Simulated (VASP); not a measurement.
Method: PBEsol GGA, VASP's PBE PAW potentials (set 64) (plane waves; VASP 6.6.1).

Input for VASP

File KPOINTS:
```
Automatic mesh
0
Gamma
4 4 4
0 0 0
```

**POSCAR**
```
ZrGe2
1
    1.9495060000    -7.7888000000     0.0000000000
    1.9495060000     7.7888000000     0.0000000000
    0.0000000000     0.0000000000     3.8611500000
Zr Ge
2 4
Direct
  0.1063300000   0.8936700000   0.2500000000
  0.8936700000   0.1063300000   0.7500000000
  0.4424000000   0.5576000000   0.2500000000
  0.5576000000   0.4424000000   0.7500000000
  0.2501800000   0.7498200000   0.7500000000
  0.7498200000   0.2501800000   0.2500000000
```

INCAR:
```
! general
SYSTEM  = ZrGe2
PREC    = Accurate
ENCUT   = 300
LREAL   = .False.
LASPH   = .True.   ! aspherical one-centre terms

! electronic loop
EDIFF   = 1E-6
NELM    = 100   ! most electronic steps
ALGO    = Normal   ! blocked Davidson
LMAXMIX = 4   ! l cut-off of mixed one-centre charges

! smearing
ISMEAR  = -1   ! Fermi-Dirac
SIGMA   = 0.1   ! width (eV)

! functional
GGA     = PS   ! PBEsol

! ions
ISIF    = 2   ! forces and stress, cell fixed

! output
LWAVE   = .False.
LCHARG  = .False.
```

POTCAR, in this order: Zr_sv Ge_d (PBE.64 set). Program: vasp_std.

Output

File OSZICAR:
```
       N       E                     dE             d eps       ncg     rms          rms(c)
DAV:   1     0.781455758706E+03    0.78146E+03   -0.28222E+04  2584   0.303E+03
DAV:   2     0.987089150053E+02   -0.68275E+03   -0.65861E+03  2024   0.800E+02
DAV:   3    -0.315983757798E+02   -0.13031E+03   -0.12704E+03  2432   0.211E+02
DAV:   4    -0.432543918458E+02   -0.11656E+02   -0.11554E+02  2992   0.628E+01
DAV:   5    -0.437709550491E+02   -0.51656E+00   -0.51625E+00  2856   0.112E+01    0.171E+01
DAV:   6    -0.418382520320E+02    0.19327E+01   -0.66834E+00  3376   0.167E+01    0.597E+00
DAV:   7    -0.417411151796E+02    0.97137E-01   -0.98312E-01  2496   0.636E+00    0.271E+00
DAV:   8    -0.417193274737E+02    0.21788E-01   -0.11388E-01  2688   0.389E+00    0.751E-01
DAV:   9    -0.417174850372E+02    0.18424E-02   -0.20464E-02  2600   0.107E+00    0.177E-01
DAV:  10    -0.417174136823E+02    0.71355E-04   -0.22607E-03  2776   0.502E-01    0.575E-02
DAV:  11    -0.417174340687E+02   -0.20386E-04   -0.16344E-04  2680   0.962E-02    0.186E-02
DAV:  12    -0.417174323979E+02    0.16708E-05   -0.21318E-05  2864   0.431E-02    0.417E-03
DAV:  13    -0.417174324771E+02   -0.79142E-07   -0.12130E-06  1512   0.108E-02
   1 F= -.41717432E+02 E0= -.41677336E+02  d E =-.801928E-01
```

OUTCAR:
```
------------------------ aborting loop because EDIFF is reached ----------------------------------------
  FORCE on cell =-STRESS in cart. coord.  units (eV):
  Direction    XX          YY          ZZ          XY          YZ          ZX
  --------------------------------------------------------------------------------------
  Total       -6.6591705     -8.6941257     -6.9343360      0.0000000     -0.0000000      0.0000000
  in kB      -90.9890061   -118.7940527    -94.7487892      0.0000000     -0.0000000      0.0000000
  external PRESSURE =    -101.5106160 kB  Pullay stress =       0.0000000 kB
  volume of cell :      117.26
      direct lattice vectors                 reciprocal lattice vectors
     1.949506000 -7.788800000  0.000000000     0.256475230 -0.064194741  0.000000000
     1.949506000  7.788800000  0.000000000     0.256475230  0.064194741  0.000000000
     0.000000000  0.000000000  3.861150000     0.000000000  0.000000000  0.258990197
  FREE ENERGIE OF THE ION-ELECTRON SYSTEM (eV)
  ---------------------------------------------------
  free  energy   TOTEN  =       -41.7174324771 eV

  energy  without entropy=      -41.6372397017  energy(sigma->0) =      -41.67733609
```
(Selected blocks of OUTCAR.)

At this cut-off the stress carries a Pulay error, which pulls relaxed volumes low.

The structure comes from a computed database's ZrGe2 entry; how it stands against other phases isn't given here. The cell was not relaxed at this level. The k-mesh is coarse (spacing up to 0.42 per Å, 2π included), so the numbers may not be converged in it.
